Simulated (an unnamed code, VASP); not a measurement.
# MgS in two plane-wave programs, part 2 of 3

Wanted: the spread between two codes on one cell, functional and k mesh. The cell is taken from a series of runs on this material, whose earlier steps may have relaxed, scaled, displaced or heated it; both programs get it as it stands.

VASP 6.6.1 and the unnamed code.

So far: The starting structure; VASP: zone-centre phonons, PBE.

### 2. VASP: zone-centre phonons, PBE (continued)

Level of this step: PBE; plane waves and PAW (Mg, S) (VASP).

From OUTCAR (step 2):

```text
ion  position               nearest neighbor table
   1  0.000  0.000  0.230-   3 2.56   3 2.56   3 2.56   3 2.56   4 2.56   2 3.39   2 3.39   2 3.39
                             2 3.39
   2  0.500  0.500  0.308-   4 2.56   4 2.56   4 2.56   4 2.56   3 2.56   1 3.39   1 3.39   1 3.39
                             1 3.39
   3  0.500  0.500  0.219-   1 2.56   1 2.56   1 2.56   1 2.56   2 2.56
   4  0.000  0.000  0.319-   2 2.56   2 2.56   2 2.56   2 2.56   1 2.56

  LATTYP: Found a simple tetragonal cell.
 ALAT       =     3.5884414195
 C/A-ratio  =     8.0814971766

 Subroutine GETGRP returns: Found 16 space group operations
 (whereof  8 operations were pure point group operations)

The static configuration has the point symmetry C_4v.
 The point group associated with its full space group is D_4h.

 Found     15 irreducible k-points:

   k-points           NKPTS =     15   k-points in BZ     NKDIM =     15   number of bands    NBANDS=     14

   dimension x,y,z NGX =    30 NGY =   30 NGZ =  240
   dimension x,y,z NGXF=    60 NGYF=   60 NGZF=  480

   ENCUT  =  600.0 eV  44.10 Ry    6.64 a.u.   7.17  7.17 57.92*2*pi/ulx,y,z

   NELECT =      16.0000    total number of electrons

 k-points in reciprocal lattice and weights: Automatic mesh
   0.00000000  0.00000000  0.00000000       0.016
   0.12500000  0.00000000  0.00000000       0.062
   0.25000000  0.00000000  0.00000000       0.062
   0.37500000  0.00000000  0.00000000       0.062
   0.50000000  0.00000000  0.00000000       0.031
   0.12500000  0.12500000  0.00000000       0.062
   0.25000000  0.12500000  0.00000000       0.125
   0.37500000  0.12500000  0.00000000       0.125
   0.50000000  0.12500000  0.00000000       0.062
[...]
0.50000000  0.37500000  0.00000000       0.062
   0.50000000  0.50000000  0.00000000       0.016

 average (electrostatic) potential at core
       1 -44.4777       2 -44.4777       3 -93.5706       4 -93.5706

  Total       -0.1295819     -0.1295819     -0.0540525      0.0000000      0.0000000      0.0000000
  in kB       -0.5559623     -0.5559623     -0.2319085      0.0000000      0.0000000      0.0000000
  external PRESSURE =      -0.4479444 kB  Pullay stress =       0.0000000 kB

  energy-cutoff  :      600.00
  volume of cell :      373.43
      direct lattice vectors                 reciprocal lattice vectors
     2.537411262  2.537411262  0.000000000     0.197051226  0.197051226  0.000000000
    -2.537411262  2.537411262  0.000000000    -0.197051226  0.197051226  0.000000000
     0.000000000  0.000000000 28.999979200     0.000000000  0.000000000  0.034482783

 POSITION                                       TOTAL-FORCE (eV/Angst)
 -----------------------------------------------------------------------------------
      0.00000      0.00000      6.67829         0.000000      0.000000      0.019384
      0.00000      2.53741      8.92171        -0.000000     -0.000000     -0.019384
      0.00000      2.53741      6.35675        -0.000000     -0.000000      0.002070
      0.00000      0.00000      9.24325         0.000000      0.000000     -0.002070
 -----------------------------------------------------------------------------------
    total drift:                               -0.000000      0.000000      0.000005

 MACROSCOPIC STATIC DIELECTRIC TENSOR (including local field effects in DFT)
 ------------------------------------------------------
           1.873687     0.000000     0.000000
           0.000000     1.873687     0.000000
           0.000000     0.000000     1.199671
 ------------------------------------------------------

 PIEZOELECTRIC TENSOR (including local field effects)  for field in x, y, z        (C/m^2)
          XX          YY          ZZ          XY          YZ          ZX
  --------------------------------------------------------------------------------
  x     0.00000     0.00000     0.00000     0.00000     0.00000     0.00000
  y     0.00000    -0.00000     0.00000     0.00000     0.00000     0.00000
  z     0.00000     0.00000     0.00000     0.00000     0.00000     0.00000

 BORN EFFECTIVE CHARGES (including local field effects) (in |e|, cummulative output)
 ---------------------------------------------------------------------------------
 ion    1
    1     2.42888     0.00000     0.00000
    2     0.00000     2.42888     0.00000
    3     0.00000     0.00000     0.42352
 ion    2
    1     2.42888     0.00000     0.00000
    2     0.00000     2.42888     0.00000
    3     0.00000     0.00000     0.42352
 ion    3
    1    -2.42888     0.00000     0.00000
    2     0.00000    -2.42888     0.00000
    3     0.00000     0.00000    -0.42352
 ion    4
    1    -2.42888     0.00000    -0.00000
    2     0.00000    -2.42888    -0.00000
    3     0.00000     0.00000    -0.42352

 Eigenvectors and eigenvalues of the dynamical matrix
 ----------------------------------------------------

   1 f  =    9.874815 THz    62.045295 2PiTHz  329.388386 cm-1    40.838937 meV
             X         Y         Z           dx          dy          dz
      0.000000  0.000000  6.678287    -0.000000    0.000000    0.533264
      0.000000  2.537411  8.921713     0.000000   -0.000000    0.533264
      0.000000  2.537411  6.356752     0.000000   -0.000000   -0.464359
      0.000000  0.000000  9.243248    -0.000000    0.000000   -0.464359

   2 f  =    8.359008 THz    52.521199 2PiTHz  278.826507 cm-1    34.570065 meV
             X         Y         Z           dx          dy          dz
      0.000000  0.000000  6.678287     0.171918   -0.472945   -0.000000
      0.000000  2.537411  8.921713    -0.171918    0.472945    0.000000
      0.000000  2.537411  6.356752    -0.169709    0.466868   -0.000000
      0.000000  0.000000  9.243248     0.169709   -0.466868   -0.000000

   3 f  =    8.359008 THz    52.521199 2PiTHz  278.826507 cm-1    34.570065 meV
             X         Y         Z           dx          dy          dz
      0.000000  0.000000  6.678287    -0.472945   -0.171918   -0.000000
      0.000000  2.537411  8.921713     0.472945    0.171918    0.000000
      0.000000  2.537411  6.356752     0.466868    0.169709   -0.000000
      0.000000  0.000000  9.243248    -0.466868   -0.169709   -0.000000

   4 f  =    7.992407 THz    50.217774 2PiTHz  266.597997 cm-1    33.053924 meV
             X         Y         Z           dx          dy          dz
      0.000000  0.000000  6.678287    -0.469427   -0.253388    0.000000
      0.000000  2.537411  8.921713    -0.469427   -0.253388   -0.000000
      0.000000  2.537411  6.356752     0.408443    0.220470    0.000000
      0.000000  0.000000  9.243248     0.408443    0.220470    0.000000

   5 f  =    7.992407 THz    50.217774 2PiTHz  266.597997 cm-1    33.053924 meV
             X         Y         Z           dx          dy          dz
      0.000000  0.000000  6.678287     0.253388   -0.469427    0.000000
      0.000000  2.537411  8.921713     0.253388   -0.469427   -0.000000
      0.000000  2.537411  6.356752    -0.220470    0.408443   -0.000000
      0.000000  0.000000  9.243248    -0.220470    0.408443    0.000000

   6 f  =    7.135283 THz    44.832306 2PiTHz  238.007428 cm-1    29.509147 meV
             X         Y         Z           dx          dy          dz
      0.000000  0.000000  6.678287    -0.000000   -0.000000   -0.460567
      0.000000  2.537411  8.921713    -0.000000   -0.000000    0.460567
      0.000000  2.537411  6.356752     0.000000    0.000000   -0.536542
      0.000000  0.000000  9.243248     0.000000    0.000000    0.536542

   7 f  =    6.162842 THz    38.722278 2PiTHz  205.570281 cm-1    25.487455 meV
             X         Y         Z           dx          dy          dz
      0.000000  0.000000  6.678287     0.000000    0.000000   -0.536542
      0.000000  2.537411  8.921713    -0.000000   -0.000000    0.536542
      0.000000  2.537411  6.356752     0.000000    0.000000    0.460567
      0.000000  0.000000  9.243248    -0.000000   -0.000000   -0.460567

   8 f  =    3.999909 THz    25.132166 2PiTHz  133.422586 cm-1    16.542285 meV
             X         Y         Z           dx          dy          dz
      0.000000  0.000000  6.678287     0.459400    0.188995    0.000000
      0.000000  2.537411  8.921713    -0.459400   -0.188995   -0.000000
      0.000000  2.537411  6.356752     0.465379    0.191455   -0.000000
      0.000000  0.000000  9.243248    -0.465379   -0.191455    0.000000

   9 f  =    3.999909 THz    25.132166 2PiTHz  133.422586 cm-1    16.542285 meV
             X         Y         Z           dx          dy          dz
      0.000000  0.000000  6.678287     0.188995   -0.459400   -0.000000
      0.000000  2.537411  8.921713    -0.188995    0.459400    0.000000
      0.000000  2.537411  6.356752     0.191455   -0.465379    0.000000
      0.000000  0.000000  9.243248    -0.191455    0.465379   -0.000000

  10 f/i=    0.000971 THz     0.006099 2PiTHz    0.032377 cm-1     0.004014 meV
             X         Y         Z           dx          dy          dz
      0.000000  0.000000  6.678287     0.000000    0.000000    0.464359
      0.000000  2.537411  8.921713     0.000000    0.000000    0.464359
      0.000000  2.537411  6.356752     0.000000    0.000000    0.533264
      0.000000  0.000000  9.243248     0.000000    0.000000    0.533264

  11 f/i=    0.002388 THz     0.015003 2PiTHz    0.079648 cm-1     0.009875 meV
             X         Y         Z           dx          dy          dz
      0.000000  0.000000  6.678287    -0.458605    0.071515    0.000000
      0.000000  2.537411  8.921713    -0.458605    0.071515    0.000000
      0.000000  2.537411  6.356752    -0.527078    0.082192    0.000000
      0.000000  0.000000  9.243248    -0.527078    0.082192    0.000000

  12 f/i=    0.002388 THz     0.015003 2PiTHz    0.079648 cm-1     0.009875 meV
             X         Y         Z           dx          dy          dz
      0.000000  0.000000  6.678287     0.071515    0.458605   -0.000000
      0.000000  2.537411  8.921713     0.071515    0.458605   -0.000000
      0.000000  2.537411  6.356752     0.082192    0.527078   -0.000000
      0.000000  0.000000  9.243248     0.082192    0.527078   -0.000000

 MACROSCOPIC STATIC DIELECTRIC TENSOR IONIC CONTRIBUTION
 ------------------------------------------------------
           1.582323     0.000000     0.000000
           0.000000     1.582323     0.000000
           0.000000     0.000000     0.031513
 ------------------------------------------------------

 ELASTIC MODULI CONTR FROM IONIC RELAXATION (kBar)
 Direction    XX          YY          ZZ          XY          YZ          ZX
 --------------------------------------------------------------------------------
 XX         -11.4080    -11.4080    -42.1576      0.0000     -0.0000     -0.0000
 YY         -11.4080    -11.4080    -42.1576      0.0000     -0.0000     -0.0000
 ZZ         -42.1576    -42.1576   -173.2895      0.0000     -0.0000     -0.0000
 XY           0.0000      0.0000      0.0000      0.0000      0.0000      0.0000
 YZ          -0.0000     -0.0000     -0.0000      0.0000    -61.3988     -0.0000
 ZX          -0.0000     -0.0000     -0.0000      0.0000     -0.0000    -55.0413
 --------------------------------------------------------------------------------

 PIEZOELECTRIC TENSOR IONIC CONTR  for field in x, y, z        (C/m^2)
          XX          YY          ZZ          XY          YZ          ZX
  --------------------------------------------------------------------------------
  x     0.00000     0.00000     0.00000     0.00000    -0.00000    -0.00000
  y     0.00000     0.00000     0.00000     0.00000     0.00000    -0.00000
  z     0.00000     0.00000     0.00000     0.00000     0.00000     0.00000
```

[end of part 2 of 3]

[Lines on the potential files, build, host, timing and source positions are cut from VASP's logs without a mark.]

[Logs are printed without paths, hosts, clocks, repeated set-up lines and the standing remarks that a program may print on its own settings, such as how far it seeks lower states.]

[Hosts, paths, dates, database ids (printed as entryN), source tags and the programs' standing remarks are cut or masked in the printed files.]

[VASP runs that did not converge can be left out without a line of their own.]
